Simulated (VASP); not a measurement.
# Rb2NaSrS2 (a cell with a defect) in VASP: further runs

Runs on Rb2NaSrS2 (a cell with a defect). Level: PBE. Tasks: single point, molecular dynamics.

Program: VASP 6.6.1. These are calculated values, not measurements. Logs are shortened: lines on timing, memory, paths and dates and some standing lists are left out, and cuts for length are marked.

### Step 1. The crystal as given

The cell holds a defect, 6 atoms: a = 4.776 Å, b = 4.747 Å, c = 7.695 Å, α = 90.36°, β = 89.63°, γ = 90.22°.

The cell was built by a generator and needn't be a form met in nature.

### Step 2. Single point, PBE

INCAR reads:

```
PREC = Accurate
ENCUT = 520
EDIFF = 1E-6
ISMEAR = -1
SIGMA = 0.05
LREAL = F
LASPH = T
NELM = 100
ALGO = Normal
ISIF = 2
LWAVE = F
LCHARG = F
GGA = PE
NBANDS = 32
```

KPOINTS reads:

```
regular mesh
0
Gamma
  3 3 2
```

POSCAR reads:

```
Rb2NaSrS2
1.0
    4.7763890000     -0.0091710000      0.0155720000
   -0.0091710000      4.7473680000     -0.0148600000
    0.0250650000     -0.0239200000      7.6948720000
Rb Na Sr S
2 1 1 2
Direct
    0.0066232906      0.5378506308      0.6131743741
    0.5167779320      0.0260641492      0.3317616001
    0.9884934886      0.0419218621      0.0008793048
    0.4893092313      0.5047997775      0.0099855854
    0.9447447020      0.4928893041      0.2108551995
    0.5040568816      0.9904598811      0.7964397666
```

Potentials or basis: VASP PAW PBE potentials, release 64 (Rb_sv, Na_pv, Sr_sv, S).

Run with:

```sh
$ cat potpaw_PBE.64/Rb_sv/POTCAR potpaw_PBE.64/Na_pv/POTCAR potpaw_PBE.64/Sr_sv/POTCAR potpaw_PBE.64/S/POTCAR > POTCAR
$ mpirun -np 1 vasp_std > vasp.out
```

OUTCAR:

```text
PREC = Accurate
   ENCUT = 520
   EDIFF = 1E-6
   ISMEAR = -1
   LREAL = F
   LASPH = T
   NELM = 100
   ISIF = 2
   GGA = PE

 ion  position               nearest neighbor table
   1  0.007  0.538  0.613-   5 3.12   6 3.50   6 3.51   6 3.80   6 3.81   3 3.81   3 3.81   4 3.84
                             4 3.92   2 3.96   2 3.99   2 4.00   2 4.05   4 5.17   4 5.27
   2  0.517  0.026  0.332-   5 3.15   4 3.37   5 3.38   3 3.39   4 3.49   6 3.58   3 3.60   5 3.65
                             5 3.83   1 3.96   1 3.99   1 4.00   1 4.05   6 4.12
   3  0.988  0.042  0.001-   5 2.68   4 3.24   4 3.25   2 3.39   4 3.48   4 3.50   2 3.60   1 3.81
                             1 3.81
   4  0.489  0.505  0.010-   5 2.68   6 2.84   6 2.94   5 3.02   3 3.24   3 3.25   2 3.37   3 3.48
                             2 3.49   3 3.50   1 3.84   1 3.92   1 5.17   1 5.27
   5  0.945  0.493  0.211-   4 2.68   3 2.68   4 3.02   1 3.12   2 3.15   2 3.38   2 3.65   2 3.83

   6  0.504  0.990  0.796-   4 2.84   4 2.94   1 3.50   1 3.51   2 3.58   1 3.80   1 3.81   2 4.12

  LATTYP: Found a triclinic cell.
 ALAT       =     4.7764231883
 B/A-ratio  =     1.4071983372
 C/A-ratio  =     1.6110276869
 COS(alpha) =     0.0002248888
 COS(beta)  =     0.0065234234
 COS(gamma) =     0.7079040761

  Lattice vectors:

 A1 = (   4.7763890000,  -0.0091710000,   0.0155720000)
 A2 = (   4.7672180000,   4.7381970000,   0.0007120000)
 A3 = (   0.0250650000,  -0.0239200000,   7.6948720000)

Analysis of symmetry for initial positions (statically):
=====================================================================
 Subroutine PRICEL returns:
 Original cell was already a primitive cell.

 Routine SETGRP: Setting up the symmetry group for a
 triclinic supercell.

 Subroutine GETGRP returns: Found  1 space group operations
 (whereof  1 operations were pure point group operations)
 out of a pool of  2 trial point group operations.

The static configuration has the point symmetry C_1 .

Analysis of symmetry for dynamics (positions and initial velocities):
=====================================================================
 Subroutine PRICEL returns:
 Original cell was already a primitive cell.

 Routine SETGRP: Setting up the symmetry group for a
 triclinic supercell.

 Subroutine GETGRP returns: Found  1 space group operations
 (whereof  1 operations were pure point group operations)
 out of a pool of  2 trial point group operations.

The dynamic configuration has the point symmetry C_1 .

 Subroutine INISYM returns: Found  1 space group operations
 (whereof  1 operations are pure point group operations),
 and found     1 'primitive' translations

----------------------------------------------------------------------------------------

                                     Primitive cell

  volume of cell :     174.4792

  direct lattice vectors                    reciprocal lattice vectors
     4.776389000 -0.009171000  0.015572000     0.209366174  0.000402324 -0.000680731
    -0.009171000  4.747368000 -0.014860000     0.000402324  0.210645857  0.000653496
     0.025065000 -0.023920000  7.694872000    -0.000422914  0.000405976  0.129959317

  length of vectors
     4.776423188  4.747400115  7.694950001     0.209367667  0.210647255  0.129960639

  position of ions in fractional coordinates (direct lattice)
     0.006623291  0.537850631  0.613174374
     0.516777932  0.026064149  0.331761600
     0.988493489  0.041921862  0.000879305
     0.489309231  0.504799777  0.009985585
     0.944744702  0.492889304  0.210855200
     0.504056882  0.990459881  0.796439767

  ion indices of the primitive-cell ions
   primitive index   ion index
                 1           1
                 2           2
                 3           3
                 4           4
                 5           5
                 6           6

----------------------------------------------------------------------------------------

 KPOINTS: regular mesh

Automatic generation of k-mesh.
 Grid dimensions read from file:
 generate k-points for:    3    3    2

 Generating k-lattice:

  Cartesian coordinates                     Fractional coordinates (reciprocal lattice)
     0.069788725  0.000134108 -0.000226910     0.333333333 -0.000000000  0.000000000
     0.000134108  0.070215286  0.000217832    -0.000000000  0.333333333  0.000000000
    -0.000211457  0.000202988  0.064979659     0.000000000  0.000000000  0.500000000

  Length of vectors
     0.069789222  0.070215752  0.064980320

  Shift w.r.t. Gamma in fractional coordinates (k-lattice)
     0.000000000  0.000000000  0.000000000

 Subroutine IBZKPT returns following result:
 ===========================================

 Found     10 irreducible k-points:

 Following reciprocal coordinates:
            Coordinates               Weight
  0.000000  0.000000  0.000000      1.000000
  0.333333 -0.000000  0.000000      2.000000
 -0.000000  0.333333  0.000000      2.000000
  0.333333  0.333333 -0.000000      2.000000
 -0.333333  0.333333  0.000000      2.000000
  0.000000  0.000000  0.500000      1.000000
  0.333333 -0.000000  0.500000      2.000000
  0.000000  0.333333  0.500000      2.000000
  0.333333  0.333333  0.500000      2.000000
 -0.333333  0.333333  0.500000      2.000000
   k-points           NKPTS =     10   k-points in BZ     NKDIM =     10   number of bands    NBANDS=     32
   number of dos      NEDOS =    301   number of ions     NIONS =      6
   total plane-waves  NPLWV =  77760
   dimension x,y,z NGX =    36 NGY =   36 NGZ =   60
   dimension x,y,z NGXF=    72 NGYF=   72 NGZF=  120
   ions per type =               2   1   1   2
   NGX,Y,Z   is equivalent  to a cutoff of  12.53, 12.61, 12.96 a.u.
   NGXF,Y,Z  is equivalent  to a cutoff of  25.06, 25.21, 25.93 a.u.
 SYSTEM =  unknown system
   PREC   = accura    normal or accurate (medium, high low for compatibility)
   ISTART =      0    job   : 0-new  1-cont  2-samecut
   ICHARG =      2    charge: 1-file 2-atom 10-const
   ISPIN  =      1    spin polarized calculation?
   LNONCOLLINEAR =      F non collinear calculations
   LSORBIT =      F    spin-orbit coupling
   LASPH  =      T    aspherical Exc in radial PAW
   ENCUT  =  520.0 eV  38.22 Ry    6.18 a.u.   8.88  8.83 14.31*2*pi/ulx,y,z
   NELM   =    100;   NELMIN=  2; NELMDL= -5     # of ELM steps
   EDIFF  = 0.1E-05   stopping-criterion for ELM
   LREAL  =      F    real-space projection
   EDIFFG = 0.1E-04   stopping-criterion for IOM
   NSW    =      0    number of steps for IOM
   IBRION =     -1    ionic relax: 0-MD 1-quasi-New 2-CG
   NFREE  =      0    steps in history (QN), initial steepest desc. (CG)
   ISIF   =      2    stress and relaxation
   ISYM   =      2    0-nonsym 1-usesym 2-fastsym
   POTIM  = 0.5000    time-step for ionic-motion
   TEBEG  =    0.0;   TEEND  =   0.0 temperature during run
   PSTRESS=    0.0 pullay stress
   NELECT =      47.0000    total number of electrons
   NUPDOWN=      -1.0000    fix difference up-down
   EMIN   =  10.00;   EMAX   =-10.00  energy-range for DOS
   EFERMI =   0.00;   METHOD = LEGACY
   ISMEAR =    -1;   SIGMA  =   0.05  broadening in eV -4-tet -1-fermi 0-gaus
   EFERMI_NEDOS =   21; number of points for ismear=-14 and -15
   IALGO  =     38    algorithm
   IMIX   =      4    mixing-type and parameters
     AMIX     =   0.40;   BMIX     =  1.00
     AMIX_MAG =   1.60;   BMIX_MAG =  1.00
  volume/ion in A,a.u.               =      29.08       196.24
  Fermi-wavevector in a.u.,A,eV,Ry     =   1.057287  1.997983 15.209354  1.117856
  Thomas-Fermi vector in A             =   2.192554
   LORBIT       =      0    0 simple, 1 ext, 2 COOP (PROOUT), +10 PAW based schemes
   GGA     = PE    functional components
   LHFCALC =     F    Hartree Fock is set to
   AEXX    =    0.0000 exact exchange contribution
   IVDW    =     0    specifies the selected vdW correction
   LEPSILON=     F    determine dielectric tensor
   LRPA    =     F    only Hartree local field effects (RPA)
 non-spin polarized calculation
  energy-cutoff  :      520.00
  volume of cell :      174.48
 maximum number of plane-waves:      4720
   NGX = 17   NGY = 17   NGZ = 29

 number of electron      47.0000003 magnetization

 Free energy of the ion-electron system (eV)
  ---------------------------------------------------
  ext. energy  EPLUGINS =         0.00000000
  ---------------------------------------------------
  free energy    TOTEN  =       -18.20128737 eV

  energy without entropy =      -18.16890813  energy(sigma->0) =      -18.18509775

 E-fermi :   4.3929     XC(G=0):  -8.3537

 val. band max:        4.3333934276   @ k =   0.0000   0.0000   0.5000
 cond. band min:       4.4160835099   @ k =   0.0000   0.0000   0.5000
 fundamental gap:      0.0826900823
 Fermi energy:         4.3929468468

 k-point     1 :       0.0000    0.0000    0.0000
  band No.  band energies     occupation
      1     -32.4730      2.00000
      2     -25.2162      2.00000
      3     -24.9451      2.00000
      4     -21.5900      2.00000
      5     -21.5791      2.00000
      6     -21.5501      2.00000
[... 24 lines left out ...]
     31       6.8239      0.00000
     32       7.1208      0.00000

 k-point     2 :       0.3333   -0.0000    0.0000
  band No.  band energies     occupation
      1     -32.4718      2.00000
      2     -25.2116      2.00000
      3     -24.9447      2.00000
      4     -21.5901      2.00000
      5     -21.5796      2.00000
      6     -21.5499      2.00000
[... 24 lines left out ...]
     31       6.4099      0.00000
     32       7.5851      0.00000
[... 243 lines left out ...]
     31       7.0104      0.00000
     32       7.2667      0.00000

 k-point    10 :      -0.3333    0.3333    0.5000
  band No.  band energies     occupation
      1     -32.4703      2.00000
      2     -25.2086      2.00000
      3     -24.9427      2.00000
      4     -21.5920      2.00000
      5     -21.5806      2.00000
      6     -21.5501      2.00000
[... 24 lines left out ...]
     31       6.9898      0.00000
     32       7.2427      0.00000

------------------------ aborting loop because EDIFF is reached ----------------------------------------

  FORCE on cell =-STRESS in cart. coord.  units (eV):
  Direction    XX          YY          ZZ          XY          YZ          ZX
  --------------------------------------------------------------------------------------
  -------------------------------------------------------------------------------------
  Total        5.2853120      5.0817320      5.8410747      0.2946372     -0.2433481      1.2887581
  in kB       48.5330581     46.6636588     53.6364206      2.7055439     -2.2345755     11.8341876
  external PRESSURE =      49.6110459 kB  Pullay stress =       0.0000000 kB

 VOLUME and BASIS-vectors are now :
 -----------------------------------------------------------------------------
  energy-cutoff  :      520.00
  volume of cell :      174.48
      direct lattice vectors                 reciprocal lattice vectors
     4.776389000 -0.009171000  0.015572000     0.209366174  0.000402324 -0.000680731
    -0.009171000  4.747368000 -0.014860000     0.000402324  0.210645857  0.000653496
     0.025065000 -0.023920000  7.694872000    -0.000422914  0.000405976  0.129959317

 POSITION                                       TOTAL-FORCE (eV/Angst)
 -----------------------------------------------------------------------------------
      0.04207      2.53865      4.71041         0.011212     -0.045063      0.259984
      2.47641      0.11106      2.56052        -0.307788     -0.239050      0.875526
      4.72107      0.18993      0.02154         0.108123     -0.577250     -0.372672
      2.33275      2.39174      0.07696        -0.800184      0.127475     -0.836967
      4.51323      2.32622      1.62989         1.094151      0.420095      0.079834
      2.41845      4.67840      6.12163        -0.105514      0.313793     -0.005704
 -----------------------------------------------------------------------------------
    total drift:                                0.000605      0.000057     -0.000432

  FREE ENERGIE OF THE ION-ELECTRON SYSTEM (eV)
  ---------------------------------------------------
  free  energy   TOTEN  =       -18.2012873677 eV

  energy  without entropy=      -18.1689081258  energy(sigma->0) =      -18.18509775
```

Run time: 38 s. Hardware: 1 thread of Intel Xeon 6975P-C (Granite Rapids), shared host; peak memory 0.29 GiB.

Results:

```
Free energy            : -18.2013 eV
Pressure               : 5.0 GPa
Largest force          : 1.175 eV/Å
Band gap on the k mesh : none (metal or under the smearing width)
```

Forces in eV/Å, atoms in the order of the input:
```
Rb   0.011 -0.045  0.260
Rb  -0.308 -0.239  0.876
Na   0.108 -0.577 -0.373
Sr  -0.800  0.127 -0.837
S    1.094  0.420  0.080
S   -0.106  0.314 -0.006
```

Stress tensor (GPa, compression positive):
```
 4.85  0.27  1.18
 0.27  4.67 -0.22
 1.18 -0.22  5.36
```

Caveat: the k mesh is coarse (spacing up to 0.44 Å⁻¹), so the values aren't converged.

(Continued in part 2 of 3.)
